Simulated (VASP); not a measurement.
# SbAs (NiAs type) (P6_3/mmc) in VASP: single point with PBEsol

Aim: the single point of SbAs (NiAs type) with PBEsol.

Program: VASP 6.6.1. These are calculated values, not measurements. Logs are shortened: lines on timing, memory, paths and dates and some standing lists are left out, and cuts for length are marked.

## Step 1: The cell of the first run

The structure is hexagonal, space group P6_3/mmc (No. 194). The conventional cell has a = 3.501 Å, b = 3.501 Å, c = 7.352 Å, α = 90.00°, β = 90.00°, γ = 120.00°. Sb (site symmetry -3m) has 6 As at 2.73 Å and 8 Sb at 3.50 to 3.68 Å within 3.7 Å. As (site symmetry -6m2) has 6 Sb at 2.73 Å and 6 As at 3.50 Å within 3.6 Å.

## Step 2: Single point, PBEsol

INCAR

```
SYSTEM = SbAs
  PREC = Accurate
  ENCUT = 510
  EDIFF = 1E-6
  ISMEAR = -1
  SIGMA = 0.05
  LREAL = .FALSE.
  LASPH = .TRUE.
  NELM = 120
  ALGO = Normal
  ISIF = 2
  LWAVE = .FALSE.
  LCHARG = .TRUE.
  GGA = PS
  LELF = .TRUE.
  LVHAR = .TRUE.
  NBANDS = 38
  GGA_COMPAT = .FALSE.
```

KPOINTS

```
regular mesh
0
G
  10 10 6
  0 0 0
```

POSCAR

```
SbAs
1.0
    3.5012358877      0.0000000000      0.0000000000
   -1.7506179439      3.0321592234      0.0000000000
    0.0000000000      0.0000000000      7.3524187629
Sb As
2 2
Direct
    0.0000000000      0.0000000000      0.0000000000
    0.0000000000      0.0000000000      0.5000000000
    0.3333333333      0.6666666667      0.2500000000
    0.6666666667      0.3333333333      0.7500000000
```

Potentials or basis: VASP PAW PBE potentials, release 64 (Sb_d_GW, As_d).

Launch:

```sh
cat potpaw_PBE.64/Sb_d_GW/POTCAR potpaw_PBE.64/As_d/POTCAR > POTCAR
mpirun -np 1 vasp_std > vasp.out
```

OUTCAR:

```text
SYSTEM = SbAs
   PREC = Accurate
   ENCUT = 510
   EDIFF = 1E-6
   ISMEAR = -1
   LREAL = .FALSE.
   LASPH = .TRUE.
   NELM = 120
   ISIF = 2
   GGA = PS

 ion  position               nearest neighbor table
   1  0.000  0.000  0.000-   3 2.73   4 2.73   4 2.73   3 2.73   4 2.73   3 2.73
   2  0.000  0.000  0.500-   3 2.73   4 2.73   4 2.73   3 2.73   4 2.73   3 2.73
   3  0.333  0.667  0.250-   1 2.73   2 2.73   1 2.73   2 2.73   1 2.73   2 2.73
   4  0.667  0.333  0.750-   1 2.73   2 2.73   1 2.73   2 2.73   1 2.73   2 2.73

  LATTYP: Found a hexagonal cell.
 ALAT       =     3.5012358877
 C/A-ratio  =     2.0999495603

  Lattice vectors:

 A1 = (   3.5012358877,   0.0000000000,   0.0000000000)
 A2 = (  -1.7506179439,   3.0321592234,   0.0000000000)
 A3 = (   0.0000000000,   0.0000000000,   7.3524187629)

Analysis of symmetry for initial positions (statically):
=====================================================================
 Subroutine PRICEL returns:
 Original cell was already a primitive cell.

 Routine SETGRP: Setting up the symmetry group for a
 hexagonal supercell.

 Subroutine GETGRP returns: Found 24 space group operations
 (whereof 12 operations were pure point group operations)
 out of a pool of 24 trial point group operations.

The static configuration has the point symmetry D_3d.
 The point group associated with its full space group is D_6h.

Analysis of symmetry for dynamics (positions and initial velocities):
=====================================================================
 Subroutine PRICEL returns:
 Original cell was already a primitive cell.

 Routine SETGRP: Setting up the symmetry group for a
 hexagonal supercell.

 Subroutine GETGRP returns: Found 24 space group operations
 (whereof 12 operations were pure point group operations)
 out of a pool of 24 trial point group operations.

The dynamic configuration has the point symmetry D_3d.
 The point group associated with its full space group is D_6h.

 Subroutine INISYM returns: Found 24 space group operations
 (whereof 12 operations are pure point group operations),
 and found     1 'primitive' translations

----------------------------------------------------------------------------------------

                                     Primitive cell

  volume of cell :      78.0555

  direct lattice vectors                    reciprocal lattice vectors
     3.501235888  0.000000000  0.000000000     0.285613433  0.164898992  0.000000000
    -1.750617944  3.032159223  0.000000000     0.000000000  0.329797984  0.000000000
     0.000000000  0.000000000  7.352418763     0.000000000  0.000000000  0.136009663

  length of vectors
     3.501235888  3.501235888  7.352418763     0.329797984  0.329797984  0.136009663

  position of ions in fractional coordinates (direct lattice)
     0.000000000  0.000000000  0.000000000
     0.000000000  0.000000000  0.500000000
     0.333333333  0.666666667  0.250000000
     0.666666667  0.333333333  0.750000000

  ion indices of the primitive-cell ions
   primitive index   ion index
                 1           1
                 2           2
                 3           3
                 4           4

----------------------------------------------------------------------------------------

 KPOINTS: regular mesh

Automatic generation of k-mesh.
 Grid dimensions read from file:
 generate k-points for:   10   10    6

 Generating k-lattice:

  Cartesian coordinates                     Fractional coordinates (reciprocal lattice)
     0.028561343  0.016489899  0.000000000     0.100000000  0.000000000  0.000000000
     0.000000000  0.032979798  0.000000000     0.000000000  0.100000000  0.000000000
     0.000000000  0.000000000  0.022668277     0.000000000  0.000000000  0.166666667

  Length of vectors
     0.032979798  0.032979798  0.022668277

  Shift w.r.t. Gamma in fractional coordinates (k-lattice)
     0.000000000  0.000000000  0.000000000

 Subroutine IBZKPT returns following result:
 ===========================================

 Found     56 irreducible k-points:

 Following reciprocal coordinates:
            Coordinates               Weight
  0.000000  0.000000  0.000000      1.000000
  0.100000  0.000000  0.000000      6.000000
  0.200000  0.000000  0.000000      6.000000
  0.300000 -0.000000  0.000000      6.000000
  0.400000 -0.000000  0.000000      6.000000
  0.500000  0.000000  0.000000      3.000000
[... 16 lines left out ...]
  0.300000  0.100000  0.166667     24.000000
  0.400000  0.100000  0.166667     24.000000
 [... further k-points ...]
   k-points           NKPTS =     56   k-points in BZ     NKDIM =     56   number of bands    NBANDS=     38
   number of dos      NEDOS =    301   number of ions     NIONS =      4
   total plane-waves  NPLWV =  42336
   dimension x,y,z NGX =    28 NGY =   28 NGZ =   54
   dimension x,y,z NGXF=    56 NGYF=   56 NGZF=  108
   ions per type =               2   2
   NGX,Y,Z   is equivalent  to a cutoff of  13.29, 13.29, 12.21 a.u.
   NGXF,Y,Z  is equivalent  to a cutoff of  26.59, 26.59, 24.42 a.u.
 SYSTEM =  SbAs
   PREC   = accura    normal or accurate (medium, high low for compatibility)
   ISTART =      0    job   : 0-new  1-cont  2-samecut
   ICHARG =      2    charge: 1-file 2-atom 10-const
   ISPIN  =      1    spin polarized calculation?
   LNONCOLLINEAR =      F non collinear calculations
   LSORBIT =      F    spin-orbit coupling
   LASPH  =      T    aspherical Exc in radial PAW
   ENCUT  =  510.0 eV  37.48 Ry    6.12 a.u.   6.45  6.45 13.54*2*pi/ulx,y,z
   NELM   =    120;   NELMIN=  2; NELMDL= -5     # of ELM steps
   EDIFF  = 0.1E-05   stopping-criterion for ELM
   LREAL  =      F    real-space projection
   EDIFFG = 0.1E-04   stopping-criterion for IOM
   NSW    =      0    number of steps for IOM
   IBRION =     -1    ionic relax: 0-MD 1-quasi-New 2-CG
   NFREE  =      0    steps in history (QN), initial steepest desc. (CG)
   ISIF   =      2    stress and relaxation
   ISYM   =      2    0-nonsym 1-usesym 2-fastsym
   POTIM  = 0.5000    time-step for ionic-motion
   TEBEG  =    0.0;   TEEND  =   0.0 temperature during run
   PSTRESS=    0.0 pullay stress
   NELECT =      60.0000    total number of electrons
   NUPDOWN=      -1.0000    fix difference up-down
   EMIN   =  10.00;   EMAX   =-10.00  energy-range for DOS
   EFERMI =   0.00;   METHOD = LEGACY
   ISMEAR =    -1;   SIGMA  =   0.05  broadening in eV -4-tet -1-fermi 0-gaus
   EFERMI_NEDOS =   21; number of points for ismear=-14 and -15
   IALGO  =     38    algorithm
   IMIX   =      4    mixing-type and parameters
     AMIX     =   0.40;   BMIX     =  1.00
     AMIX_MAG =   1.60;   BMIX_MAG =  1.00
  volume/ion in A,a.u.               =      19.51       131.69
  Fermi-wavevector in a.u.,A,eV,Ry     =   1.499653  2.833933 30.598937  2.248958
  Thomas-Fermi vector in A             =   2.611255
   LORBIT       =      0    0 simple, 1 ext, 2 COOP (PROOUT), +10 PAW based schemes
   GGA     = PS    functional components
   LHFCALC =     F    Hartree Fock is set to
   AEXX    =    0.0000 exact exchange contribution
   IVDW    =     0    specifies the selected vdW correction
   LEPSILON=     F    determine dielectric tensor
   LRPA    =     F    only Hartree local field effects (RPA)
 non-spin polarized calculation
  energy-cutoff  :      510.00
  volume of cell :       78.06
 maximum number of plane-waves:      2061
 NGX is ok and might be reduce to    28
   NGX = 13   NGY = 13   NGZ = 27

 number of electron      60.0000007 magnetization

 Free energy of the ion-electron system (eV)
  ---------------------------------------------------
  ext. energy  EPLUGINS =         0.00000000
  ---------------------------------------------------
  free energy    TOTEN  =       -17.88016122 eV

  energy without entropy =      -17.86692055  energy(sigma->0) =      -17.87354088

 E-fermi :   7.1885     XC(G=0): -11.8975

 val. band max:        7.1667581925   @ k =   0.1000   0.1000   0.1667
 cond. band min:       7.2050439073   @ k =   0.2000   0.1000   0.5000
 fundamental gap:      0.0382857147
 Fermi energy:         7.1884579123

 k-point     1 :       0.0000    0.0000    0.0000
  band No.  band energies     occupation
      1     -28.6226      2.00000
      2     -28.6212      2.00000
      3     -28.6128      2.00000
      4     -28.6128      2.00000
      5     -28.6104      2.00000
      6     -28.6104      2.00000
[... 30 lines left out ...]
     37      13.2933      0.00000
     38      14.5214      0.00000

 k-point     2 :       0.1000    0.0000    0.0000
  band No.  band energies     occupation
      1     -28.6222      2.00000
      2     -28.6209      2.00000
      3     -28.6129      2.00000
      4     -28.6129      2.00000
      5     -28.6108      2.00000
      6     -28.6105      2.00000
[... 30 lines left out ...]
     37      12.8664      0.00000
     38      13.1307      0.00000

 k-point     3 :       0.2000    0.0000    0.0000
  band No.  band energies     occupation
      1     -28.6212      2.00000
      2     -28.6202      2.00000
      3     -28.6131      2.00000
      4     -28.6129      2.00000
      5     -28.6120      2.00000
      6     -28.6109      2.00000
[... 30 lines left out ...]
     37      13.6086      0.00000
     38      14.4810      0.00000

 k-point     4 :       0.3000   -0.0000    0.0000
  band No.  band energies     occupation
      1     -28.6199      2.00000
      2     -28.6193      2.00000
      3     -28.6135      2.00000
      4     -28.6134      2.00000
      5     -28.6130      2.00000
      6     -28.6114      2.00000
[... 30 lines left out ...]
     37      13.5953      0.00000
     38      14.2387      0.00000
[... 703 lines left out ...]
      4     -28.6131      2.00000
      5     -28.6126      2.00000
      6     -28.6115      2.00000
[... 30 lines left out ...]
     37      13.4407      0.00000
     38      14.6967      0.00000

 k-point    23 :       0.3000    0.1000    0.1667
  band No.  band energies     occupation
      1     -28.6192      2.00000
      2     -28.6189      2.00000
      3     -28.6142      2.00000
      4     -28.6135      2.00000
      5     -28.6129      2.00000
      6     -28.6119      2.00000
[... 30 lines left out ...]
     37      13.5364      0.00000
     38      14.6066      0.00000

 k-point    24 :       0.4000    0.1000    0.1667
  band No.  band energies     occupation
      1     -28.6185      2.00000
      2     -28.6184      2.00000
      3     -28.6149      2.00000
      4     -28.6138      2.00000
      5     -28.6129      2.00000
      6     -28.6122      2.00000
[... 30 lines left out ...]
     37      13.6726      0.00000
     38      14.0489      0.00000

 [... further k-points ...]

------------------------ aborting loop because EDIFF is reached ----------------------------------------

  FORCE on cell =-STRESS in cart. coord.  units (eV):
  Direction    XX          YY          ZZ          XY          YZ          ZX
  --------------------------------------------------------------------------------------
  -------------------------------------------------------------------------------------
  Total       10.2221844     10.2221844     10.2348382     -0.0000000     -0.0000000      0.0000000
  in kB      209.8218368    209.8218368    210.0815692     -0.0000000     -0.0000000      0.0000000
  external PRESSURE =     209.9084143 kB  Pullay stress =       0.0000000 kB

 VOLUME and BASIS-vectors are now :
 -----------------------------------------------------------------------------
  energy-cutoff  :      510.00
  volume of cell :       78.06
      direct lattice vectors                 reciprocal lattice vectors
     3.501235888  0.000000000  0.000000000     0.285613433  0.164898992  0.000000000
    -1.750617944  3.032159223  0.000000000     0.000000000  0.329797984  0.000000000
     0.000000000  0.000000000  7.352418763     0.000000000  0.000000000  0.136009663

 POSITION                                       TOTAL-FORCE (eV/Angst)
 -----------------------------------------------------------------------------------
      0.00000      0.00000      0.00000         0.000000      0.000000      0.000000
      0.00000      0.00000      3.67621         0.000000      0.000000      0.000000
     -0.00000      2.02144      1.83810         0.000000     -0.000000      0.000000
      1.75062      1.01072      5.51431        -0.000000      0.000000      0.000000
 -----------------------------------------------------------------------------------
    total drift:                                0.000000     -0.000000      0.000000

  FREE ENERGIE OF THE ION-ELECTRON SYSTEM (eV)
  ---------------------------------------------------
  free  energy   TOTEN  =       -17.8801612176 eV

  energy  without entropy=      -17.8669205451  energy(sigma->0) =      -17.87354088
```

Run time: 2.4 min. Hardware: 1 thread of AMD EPYC 7R13 (Zen 3), shared host; peak memory 0.27 GiB.

Results:

```
Free energy            : -17.8802 eV
Pressure               : 21.0 GPa
Band gap on the k mesh : zero (bands 30 and 31 overlap by 3.62 eV)
```

Caveat: the cell stands under pressure; the PAW data sets were made with another functional, which shifts forces and pressure a little; spin-orbit coupling is left out, which moves the levels of the heavy elements.

The gap in the log of VASP goes by the Fermi energy; the results here count the filled bands.